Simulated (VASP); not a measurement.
All values below come from PBEsol GGA, VASP's PBE PAW potentials (set 64) (plane waves; VASP).

VASP input:

### KPOINTS
```
Automatic
0
gamma
11 11 11
```

**POSCAR**
```
HgSe
1.0
  0.0000000000   2.8539759117   2.8539759117
  2.8539759117   0.0000000000   2.8539759117
  2.8539759117   2.8539759117   0.0000000000
Hg Se
1 1
Cartesian
  0.0000000000   0.0000000000   0.0000000000
  1.4269879559   1.4269879559   1.4269879559
```

INCAR:
```
# general
SYSTEM   =  HgSe
PREC     =  Accurate
ENCUT    =  500   # plane-wave cut-off (eV)
LREAL    =  .False.
LASPH    =  .True.

# electronic loop
EDIFF    =  1E-6
NELM     =  100   # most electronic steps
ALGO     =  Normal
LMAXMIX  =  6

# smearing
ISMEAR   =  1   # Methfessel-Paxton
SIGMA    =  0.1

# functional
GGA      =  PS

# ions
IBRION   =  2
NSW      =  40
ISIF     =  3   # ions, shape and volume
EDIFFG   =  -0.02   # ionic stop
PSTRESS  =  300   # kbar

# output
LWAVE    =  .False.
LCHARG   =  .False.
```

POTCAR, in this order: Hg Se (PBE.64 set). Program: vasp_std.

What VASP printed:

**OSZICAR**
```
       N       E                     dE             d eps       ncg     rms          rms(c)
DAV:   1     0.115865643381E+03    0.11587E+03   -0.87924E+03  1464   0.123E+03
DAV:   2    -0.339164385961E+00   -0.11620E+03   -0.11070E+03  1686   0.290E+02
DAV:   3    -0.457129343539E+01   -0.42321E+01   -0.42198E+01  1676   0.575E+01
DAV:   4    -0.459037120332E+01   -0.19078E-01   -0.19075E-01  1591   0.396E+00
DAV:   5    -0.459046403989E+01   -0.92837E-04   -0.92836E-04  1721   0.259E-01    0.134E+01
DAV:   6    -0.426020557857E+01    0.33026E+00   -0.65245E-01  1776   0.136E+01    0.946E+00
DAV:   7    -0.423862341754E+01    0.21582E-01   -0.21863E-01  1546   0.423E+00    0.295E+00
DAV:   8    -0.423474012020E+01    0.38833E-02   -0.36020E-02  1561   0.294E+00    0.296E-01
DAV:   9    -0.423441240424E+01    0.32772E-03   -0.29869E-03  1606   0.867E-01    0.108E-01
DAV:  10    -0.423440339983E+01    0.90044E-05   -0.13772E-04  1596   0.140E-01    0.283E-02
DAV:  11    -0.423440930969E+01   -0.59099E-05   -0.36448E-05  1556   0.846E-02    0.118E-02
DAV:  12    -0.423440731076E+01    0.19989E-05   -0.11361E-05  1641   0.579E-02    0.306E-03
DAV:  13    -0.423440743782E+01   -0.12706E-06   -0.91984E-07   803   0.821E-03
   1 F= 0.44710496E+01 E0= 0.44709937E+01  d E =0.447105E+01
       N       E                     dE             d eps       ncg     rms          rms(c)
DAV:   1    -0.104013082225E+02   -0.61669E+01   -0.14524E+02  1641   0.165E+02    0.249E+01
DAV:   2    -0.249666059944E+01    0.79046E+01   -0.22833E+01  1551   0.738E+01    0.525E+00
DAV:   3    -0.202386968060E+01    0.47279E+00   -0.12915E+00  1576   0.105E+01    0.401E+00
DAV:   4    -0.194586788458E+01    0.78002E-01   -0.11650E-01  1566   0.217E+00    0.218E+00
DAV:   5    -0.193805776855E+01    0.78101E-02   -0.11972E-02  1736   0.129E+00    0.986E-01
DAV:   6    -0.193844698444E+01   -0.38922E-03   -0.44311E-03  1591   0.648E-01    0.125E-01
DAV:   7    -0.193851595845E+01   -0.68974E-04   -0.28356E-04  1764   0.216E-01    0.649E-02
DAV:   8    -0.193852196909E+01   -0.60106E-05   -0.26884E-05  1606   0.463E-02    0.124E-02
DAV:   9    -0.193852180482E+01    0.16426E-06   -0.33893E-06  1523   0.209E-02
   2 F= 0.50467288E+01 E0= 0.50467395E+01  d E =0.575679E+00
       N       E                     dE             d eps       ncg     rms          rms(c)
DAV:   1    -0.752011005529E+01   -0.55816E+01   -0.76572E+01  1491   0.125E+02    0.208E+01
DAV:   2    -0.433925319777E+01    0.31809E+01   -0.72178E+00  1531   0.456E+01    0.112E+01
DAV:   3    -0.395047879702E+01    0.38877E+00   -0.66826E-01  1606   0.107E+01    0.993E+00
DAV:   4    -0.382977446113E+01    0.12070E+00   -0.15387E-01  1496   0.340E+00    0.246E+00
DAV:   5    -0.382362890338E+01    0.61456E-02   -0.98150E-03  1621   0.131E+00    0.646E-01
DAV:   6    -0.382333754239E+01    0.29136E-03   -0.28836E-03  1531   0.637E-01    0.217E-01
DAV:   7    -0.382342534005E+01   -0.87798E-04   -0.44390E-04  1711   0.222E-01    0.116E-01
DAV:   8    -0.382342853972E+01   -0.31997E-05   -0.18098E-05  1546   0.524E-02    0.170E-02
DAV:   9    -0.382342961916E+01   -0.10794E-05   -0.51044E-06  1611   0.297E-02    0.802E-03
DAV:  10    -0.382342960628E+01    0.12879E-07   -0.48126E-08   768   0.225E-03
   3 F= 0.43764082E+01 E0= 0.43763699E+01  d E =-.946415E-01
       N       E                     dE             d eps       ncg     rms          rms(c)
DAV:   1    -0.380101399817E+01    0.22416E-01   -0.26605E-02  1541   0.229E+00    0.255E-01
DAV:   2    -0.379978616505E+01    0.12278E-02   -0.27945E-03  1546   0.946E-01    0.126E-01
DAV:   3    -0.379966105815E+01    0.12511E-03   -0.35017E-04  1576   0.226E-01    0.114E-01
DAV:   4    -0.379964913832E+01    0.11920E-04   -0.48085E-05  1586   0.796E-02    0.852E-03
DAV:   5    -0.379964728402E+01    0.18543E-05   -0.12398E-05  1576   0.637E-02    0.896E-03
DAV:   6    -0.379964751936E+01   -0.23534E-06   -0.16793E-06   738   0.157E-02
   4 F= 0.43760993E+01 E0= 0.43760623E+01  d E =-.949504E-01
```

**OUTCAR**
```
------------------------ aborting loop because EDIFF is reached ----------------------------------------
  FORCE on cell =-STRESS in cart. coord.  units (eV):
  Direction    XX          YY          ZZ          XY          YZ          ZX
  --------------------------------------------------------------------------------------
  Total        8.1442904      8.1442904      8.1442904      0.0000000     -0.0000000      0.0000000
  in kB      298.8457428    298.8457428    298.8457428      0.0000000     -0.0000000      0.0000000
  external PRESSURE =      -1.1542572 kB  Pullay stress =     300.0000000 kB
  volume of cell :       43.66
      direct lattice vectors                 reciprocal lattice vectors
    -0.000000000  2.794874136  2.794874136    -0.178898933  0.178898933  0.178898933
     2.794874136  0.000000000  2.794874136     0.178898933 -0.178898933  0.178898933
     2.794874136  2.794874136  0.000000000     0.178898933  0.178898933 -0.178898933
  FREE ENERGIE OF THE ION-ELECTRON SYSTEM (eV)
  ---------------------------------------------------
  free  energy   TOTEN  =        -3.7996475194 eV

  energy  without entropy=       -3.7997584774  energy(sigma->0) =       -3.79968451
  enthalpy is  TOTEN    =         4.3760992668 eV   P V=        8.1757467862

 reached required accuracy - stopping structural energy minimisation
```
(Selected blocks of OUTCAR.)

CONTCAR:
```
HgSe
   1.00000000000000
    -0.0000000000000000    2.7948741364836001    2.7948741364836001
     2.7948741364836001    0.0000000000000000    2.7948741364836001
     2.7948741364836001    2.7948741364836001    0.0000000000000000
  Hg              Se
     1     1
Direct
     0.0000000000000000    0.0000000000000000    0.0000000000000000
     0.2500000000000000    0.2500000000000000    0.2500000000000000
```

### OUTCAR
```
 val. band max:        4.3691306003   @ k =   0.0909   0.0000   0.0000

 cond. band min:       4.5184108739   @ k =   0.0000   0.0000   0.0000


 Fermi energy:         4.5143610145

 k-point     1 :       0.0000    0.0000    0.0000
  band No.  band energies     occupation
      1     -11.2694      2.00000
      2      -4.6518      2.00000
      3      -4.6518      2.00000
      4      -4.6518      2.00000
      5      -3.3868      2.00000
      6      -3.3868      2.00000
      7       3.7684      2.00000
      8       4.5184      0.93152
      9       4.5184      0.93152
     10       4.5184      0.93151
     11       9.4336      0.00000
     12       9.4336      0.00000
     13       9.4336      0.00000

 k-point     2 :       0.0909    0.0000    0.0000
  band No.  band energies     occupation
      1     -11.2085      2.00000
      2      -4.6499      2.00000
      3      -4.6244      2.00000
      4      -4.6244      2.00000
      5      -3.3910      2.00000
      6      -3.3910      2.00000
      7       2.9789      2.00000
      8       4.3691      2.05943
      9       4.3691      2.05943
     10       4.9995     -0.00000
     11       9.2441      0.00000
     12       9.6121      0.00000
     13       9.6121      0.00000

 k-point     3 :       0.1818    0.0000    0.0000
  band No.  band energies     occupation
      1     -11.0411      2.00000
      2      -4.6142      2.00000
      3      -4.5543      2.00000
      4      -4.5543      2.00000
      5      -3.3947      2.00000
      6      -3.3947      2.00000
      7       1.6467      2.00000
      8       3.9992      2.00000
      9       3.9992      2.00000
     10       5.4199     -0.00000
     11       9.2959      0.00000
     12      10.0105      0.00000
     13      10.0105      0.00000

 k-point     4 :       0.2727    0.0000    0.0000
  band No.  band energies     occupation
      1     -10.8127      2.00000
      2      -4.4723      2.00000
      3      -4.4723      2.00000
...
```

Energy and stress use the plane-wave basis of the starting cell. Unless said otherwise, spin-orbit coupling is left out, though it shifts the bands of the heavy elements here.

The structure was generated: HgSe was put into the zinc blende type (F-43m), which need not be its known phase. This run relaxes it under an external pressure of 30 GPa. Symmetry was kept, so distortions that lower it aren't found.
